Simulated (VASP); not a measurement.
Input:

```
PbTiO3
1.0
    3.92264     0.00000     0.00000
    0.00000     3.92264     0.00000
    0.00000     0.00000     3.92264
Ti Pb O
1 1 3
Cartesian
  1.96132   1.96132   1.96132
  0.00000   0.00000   0.00000
  1.96132   0.00000   1.96132
  0.00000   1.96132   1.96132
  1.96132   1.96132   0.00000
```

Computed with PBEsol GGA with spin-orbit coupling, VASP's PBE PAW potentials (set 64) (plane waves; VASP). Run with 520 eV cut-off, 5×5×5 Γ-centred mesh, Gaussian smearing of 0.050 eV, potentials Ti_sv Pb_d O.

Problem. Estimate the energy per atom (σ→0), band gap (over mesh and band path) with the smallest direct gap where there is one.

Solution. 
* **band gap (over mesh and band path)**: 1.53 eV
* **smallest direct gap (over mesh and band path)**: 1.54 eV
* **energy per atom (σ→0)**: -8.010 eV/atom

Only differences to runs with the same potentials and settings are physical.

The compound is PbTiO3 in the cubic perovskite structure, the ideal cubic form; the compound distorts at low or room temperature. It was relaxed first.
